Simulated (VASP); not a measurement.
Consider the following.

Space group Fm-3m (No. 225); a = b = c = 5.509 Å, α = β = γ = 90.00°

```json
[
 {"atom": "Gd", "site": "4a", "symmetry": "m-3m", "x": "0.0000", "y": "0.0000", "z": "0.0000"},
 {"atom": "S", "site": "4b", "symmetry": "m-3m", "x": "0.5000", "y": "0.5000", "z": "0.5000"}
]
```
(The calculation used a cell of 2 atoms; values per cell refer to that cell.)

These are PBEsol GGA, VASP's PBE PAW potentials (set 64) (plane waves; VASP) values and carry that method's errors. Settings: 480 eV cut-off, 10×10×10 Γ-centred mesh, first-order Methfessel-Paxton smearing of 0.10 eV, potentials Gd_3 S.

The 4f electrons are frozen in the core of the lanthanide potential, so 4f levels, which can set the real gap, and their magnetism are missing.

Each relaxation starts from this cell; other phases were not tried.

Question: The cell is relaxed at 5 GPa. What happens?

Answer: The volume per atom goes from 20.90 to 20.02 Å³ (-4.2 %), and the cell becomes a = b = c = 5.431 Å, α = β = γ = 90.00°, space group Fm-3m.

Question: The cell is relaxed at 10 GPa. What happens?

Answer: The volume per atom goes from 20.90 to 19.30 Å³ (-7.7 %), and the cell becomes a = b = c = 5.3646 Å, α = β = γ = 90.00°, space group Fm-3m.

Failed runs are left out, and for metals the shear rows, which the mesh's noise covers.

The structure comes from a computed database's GdS entry (Fm-3m); how it stands against other phases isn't given here. The electron count is odd and the run is not spin-polarised, which forces a metal.
